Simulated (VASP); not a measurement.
# Pa (P6_3/mmc) in VASP: settings compared, part 2 of 2

VASP 6.6.1. Earlier steps stand in the parts before.

## 4. Single point, r2SCAN

Input file POSCAR:

```
Pa
1.0
    1.6716880000      2.8954470000      0.0000000000
   -1.6716880000      2.8954470000      0.0000000000
    0.0000000000      0.0000000000     10.8269980000
Pa
4
Direct
    0.0000000000      0.0000000000      0.0000000000
    0.0000000000      0.0000000000      0.5000000000
    0.3333300000      0.3333400000      0.7500000000
    0.6666600000      0.6666700000      0.2500000000
```

Input file INCAR.step1:

```
PREC = Accurate
ENCUT = 800
ISMEAR = -1
SIGMA = 0.0158
LREAL = False
LASPH = True
NELM = 200
NBANDS = 34
ISYM = 0
GGA = PE
ALGO = Normal
EDIFF = 1E-5
LWAVE = True
LCHARG = False
GGA_COMPAT = False
LMAXMIX = 6
```

Input file INCAR.step2:

```
PREC = Accurate
ENCUT = 800
EDIFF = 1E-6
ISMEAR = -1
SIGMA = 0.0158
LREAL = False
LASPH = True
NELM = 200
ALGO = Normal
ISIF = 2
LWAVE = False
LCHARG = False
METAGGA = R2SCAN
LMIXTAU = True
NBANDS = 34
ISYM = 0
ISTART = 1
GGA_COMPAT = False
LMAXMIX = 6
```

Input file KPOINTS:

```
regular mesh
0
Gamma
  6 6 2
```

Potentials or basis: VASP PAW PBE potentials, release 64 (Pa).

Run with:

```sh
$ cat potpaw_PBE.64/Pa/POTCAR > POTCAR
$ cp INCAR.step1 INCAR
$ mpirun -np 1 vasp_std > vasp.out
$ cp INCAR.step2 INCAR
$ mpirun -np 1 vasp_std > vasp.out
```

OUTCAR:

```text
PREC = Accurate
   ENCUT = 800
   EDIFF = 1E-6
   ISMEAR = -1
   LREAL = False
   LASPH = True
   NELM = 200
   ISIF = 2
   METAGGA = R2SCAN
   ISYM = 0
   ISTART = 1

 ion  position               nearest neighbor table
   1  0.000  0.000  0.000-   4 3.32   3 3.32   4 3.32   3 3.32   4 3.32   3 3.32
   2  0.000  0.000  0.500-   4 3.32   3 3.32   4 3.32   3 3.32   4 3.32   3 3.32
   3  0.333  0.333  0.750-   1 3.32   2 3.32   1 3.32   2 3.32   1 3.32   2 3.32
   4  0.667  0.667  0.250-   1 3.32   2 3.32   1 3.32   2 3.32   1 3.32   2 3.32

IMPORTANT INFORMATION: All symmetrisations will be switched off!
NOSYMM: (Re-)initialisation of all symmetry stuff for point group C_1.

----------------------------------------------------------------------------------------

                                     Primitive cell

  volume of cell :     104.8115

  direct lattice vectors                    reciprocal lattice vectors
     1.671688000  2.895447000  0.000000000     0.299098875  0.172684908  0.000000000
    -1.671688000  2.895447000  0.000000000    -0.299098875  0.172684908  0.000000000
     0.000000000  0.000000000 10.826998000     0.000000000  0.000000000  0.092361705

  length of vectors
     3.343374657  3.343374657 10.826998000     0.345369678  0.345369678  0.092361705

  position of ions in fractional coordinates (direct lattice)
     0.000000000  0.000000000  0.000000000
     0.000000000  0.000000000  0.500000000
     0.333330000  0.333340000  0.750000000
     0.666660000  0.666670000  0.250000000

  ion indices of the primitive-cell ions
   primitive index   ion index
                 1           1
                 2           2
                 3           3
                 4           4

----------------------------------------------------------------------------------------

 KPOINTS: regular mesh

Automatic generation of k-mesh.
 Grid dimensions read from file:
 generate k-points for:    6    6    2

 Generating k-lattice:

  Cartesian coordinates                     Fractional coordinates (reciprocal lattice)
     0.049849812  0.028780818  0.000000000     0.166666667 -0.000000000  0.000000000
    -0.049849812  0.028780818  0.000000000    -0.000000000  0.166666667  0.000000000
     0.000000000  0.000000000  0.046180853     0.000000000  0.000000000  0.500000000

  Length of vectors
     0.057561613  0.057561613  0.046180853

  Shift w.r.t. Gamma in fractional coordinates (k-lattice)
     0.000000000  0.000000000  0.000000000

 Subroutine IBZKPT returns following result:
 ===========================================

 Found     40 irreducible k-points:

 Following reciprocal coordinates:
            Coordinates               Weight
  0.000000  0.000000  0.000000      1.000000
  0.166667 -0.000000  0.000000      2.000000
  0.166667  0.166667  0.000000      2.000000
 -0.000000  0.166667  0.000000      2.000000
  0.333333  0.000000  0.000000      2.000000
  0.333333  0.333333  0.000000      2.000000
[... 16 lines left out ...]
  0.166667  0.166667  0.500000      2.000000
 -0.000000  0.166667  0.500000      2.000000
 [... further k-points ...]
   k-points           NKPTS =     40   k-points in BZ     NKDIM =     40   number of bands    NBANDS=     34
   number of dos      NEDOS =    301   number of ions     NIONS =      4
   total plane-waves  NPLWV = 102400
   dimension x,y,z NGX =    32 NGY =   32 NGZ =  100
   dimension x,y,z NGXF=    64 NGYF=   64 NGZF=  200
   ions per type =               4
   NGX,Y,Z   is equivalent  to a cutoff of  15.91, 15.91, 15.35 a.u.
   NGXF,Y,Z  is equivalent  to a cutoff of  31.82, 31.82, 30.71 a.u.
 SYSTEM =  unknown system
   PREC   = accura    normal or accurate (medium, high low for compatibility)
   ISTART =      1    job   : 0-new  1-cont  2-samecut
   ICHARG =      0    charge: 1-file 2-atom 10-const
   ISPIN  =      1    spin polarized calculation?
   LNONCOLLINEAR =      F non collinear calculations
   LSORBIT =      F    spin-orbit coupling
   LASPH  =      T    aspherical Exc in radial PAW
   ENCUT  =  800.0 eV  58.80 Ry    7.67 a.u.   7.71  7.71 24.97*2*pi/ulx,y,z
   NELM   =    200;   NELMIN=  2; NELMDL=  0     # of ELM steps
   EDIFF  = 0.1E-05   stopping-criterion for ELM
   LREAL  =      F    real-space projection
   EDIFFG = 0.1E-04   stopping-criterion for IOM
   NSW    =      0    number of steps for IOM
   IBRION =     -1    ionic relax: 0-MD 1-quasi-New 2-CG
   NFREE  =      0    steps in history (QN), initial steepest desc. (CG)
   ISIF   =      2    stress and relaxation
   ISYM   =      0    0-nonsym 1-usesym 2-fastsym
   POTIM  = 0.5000    time-step for ionic-motion
   TEBEG  =    0.0;   TEEND  =   0.0 temperature during run
   PSTRESS=    0.0 pullay stress
   NELECT =      52.0000    total number of electrons
   NUPDOWN=      -1.0000    fix difference up-down
   EMIN   =  10.00;   EMAX   =-10.00  energy-range for DOS
   EFERMI =   0.00;   METHOD = LEGACY
   ISMEAR =    -1;   SIGMA  =   0.02  broadening in eV -4-tet -1-fermi 0-gaus
   EFERMI_NEDOS =   21; number of points for ismear=-14 and -15
   IALGO  =     38    algorithm
   IMIX   =      4    mixing-type and parameters
     AMIX     =   0.40;   BMIX     =  1.00
     AMIX_MAG =   1.60;   BMIX_MAG =  1.00
  volume/ion in A,a.u.               =      26.20       176.83
  Fermi-wavevector in a.u.,A,eV,Ry     =   1.296004  2.449092 22.852701  1.679626
  Thomas-Fermi vector in A             =   2.427488
   LORBIT       =      0    0 simple, 1 ext, 2 COOP (PROOUT), +10 PAW based schemes
   METAGGA = R2SCAN    functional components
   LHFCALC =     F    Hartree Fock is set to
   AEXX    =    0.0000 exact exchange contribution
   IVDW    =     0    specifies the selected vdW correction
   LEPSILON=     F    determine dielectric tensor
   LRPA    =     F    only Hartree local field effects (RPA)
 non-spin polarized calculation
  energy-cutoff  :      800.00
  volume of cell :      104.81
 maximum number of plane-waves:      5426
   NGX = 15   NGY = 15   NGZ = 49

 number of electron      52.0000000 magnetization

 Free energy of the ion-electron system (eV)
  ---------------------------------------------------
  ext. energy  EPLUGINS =         0.00000000
  ---------------------------------------------------
  free energy    TOTEN  =      -307.05706895 eV

  energy without entropy =     -307.04881904  energy(sigma->0) =     -307.05294400

 E-fermi :  12.6674     XC(G=0): -12.9371

 val. band max:       12.6661141134   @ k =  -0.3333   0.3333   0.0000
 cond. band min:      12.7013864516   @ k =  -0.3333   0.3333   0.5000
 fundamental gap:      0.0352723381
 Fermi energy:        12.6674218541

 k-point     1 :       0.0000    0.0000    0.0000
  band No.  band energies     occupation
      1     -30.9729      2.00000
      2     -30.7687      2.00000
      3     -30.7486      2.00000
      4     -30.5331      2.00000
      5      -8.7345      2.00000
      6      -7.1542      2.00000
[... 26 lines left out ...]
     33      13.1785      0.00000
     34      13.3101      0.00000

 k-point     2 :       0.1667   -0.0000    0.0000
  band No.  band energies     occupation
      1     -30.8819      2.00000
      2     -30.7006      2.00000
      3     -30.6805      2.00000
      4     -30.4907      2.00000
      5      -8.4705      2.00000
      6      -7.3016      2.00000
[... 26 lines left out ...]
     33      13.2738      0.00000
     34      13.3194      0.00000

 k-point     3 :       0.1667    0.1667    0.0000
  band No.  band energies     occupation
      1     -30.8819      2.00000
      2     -30.7006      2.00000
      3     -30.6805      2.00000
      4     -30.4907      2.00000
      5      -8.4705      2.00000
      6      -7.3016      2.00000
[... 26 lines left out ...]
     33      13.2738      0.00000
     34      13.3211      0.00000
[... 704 lines left out ...]
 k-point    23 :       0.1667    0.1667    0.5000
  band No.  band energies     occupation
      1     -30.8269      2.00000
      2     -30.8268      2.00000
      3     -30.5501      2.00000
      4     -30.5499      2.00000
      5      -8.1376      2.00000
      6      -8.1376      2.00000
[... 26 lines left out ...]
     33      13.3253      0.00000
     34      13.3335      0.00000

 k-point    24 :      -0.0000    0.1667    0.5000
  band No.  band energies     occupation
      1     -30.8269      2.00000
      2     -30.8268      2.00000
      3     -30.5501      2.00000
      4     -30.5499      2.00000
      5      -8.1376      2.00000
      6      -8.1376      2.00000
[... 26 lines left out ...]
     33      13.3253      0.00000
     34      13.3261      0.00000

 [... further k-points ...]

------------------------ aborting loop because EDIFF is reached ----------------------------------------

  FORCE on cell =-STRESS in cart. coord.  units (eV):
  Direction    XX          YY          ZZ          XY          YZ          ZX
  --------------------------------------------------------------------------------------
  -------------------------------------------------------------------------------------
  Total       -6.4558536     -6.4559414      4.3432475      0.0000384     -0.0000071      0.0000692
  in kB      -98.6859575    -98.6872997     66.3920776      0.0005869     -0.0001087      0.0010572
  external PRESSURE =     -43.6603932 kB  Pullay stress =       0.0000000 kB

 VOLUME and BASIS-vectors are now :
 -----------------------------------------------------------------------------
  energy-cutoff  :      800.00
  volume of cell :      104.81
      direct lattice vectors                 reciprocal lattice vectors
     1.671688000  2.895447000  0.000000000     0.299098875  0.172684908  0.000000000
    -1.671688000  2.895447000  0.000000000    -0.299098875  0.172684908  0.000000000
     0.000000000  0.000000000 10.826998000     0.000000000  0.000000000  0.092361705

 POSITION                                       TOTAL-FORCE (eV/Angst)
 -----------------------------------------------------------------------------------
      0.00000      0.00000      0.00000         0.000018      0.000005     -0.000051
      0.00000      0.00000      5.41350         0.000027      0.000001     -0.000315
     -0.00002      1.93031      8.12025        -0.000018      0.000014      0.000692
     -0.00002      3.86059      2.70675        -0.000027     -0.000020     -0.000326
 -----------------------------------------------------------------------------------
    total drift:                                0.000015     -0.000012      0.001061

  FREE ENERGIE OF THE ION-ELECTRON SYSTEM (eV)
  ---------------------------------------------------
  free  energy   TOTEN  =      -307.0570689522 eV

  energy  without entropy=     -307.0488190447  energy(sigma->0) =     -307.05294400
```

It took 24 min on 1 thread of Intel Xeon 8259CL, shared host; peak memory 0.49 GiB.

Results:

```
Free energy            : -307.0571 eV
Pressure               : -4.4 GPa
Band gap on the k mesh : zero (bands 26 and 27 overlap by 0.77 eV)
```

Caveat: the k points lie up to 0.36 Å⁻¹ apart, too coarse for converged energies and pressures of a metal; the PAW data sets were made with another functional, which shifts forces and pressure a little; spin-orbit coupling is left out, which moves the levels of the heavy elements.

The gap in the log of VASP goes by the Fermi energy; the results here count the filled bands.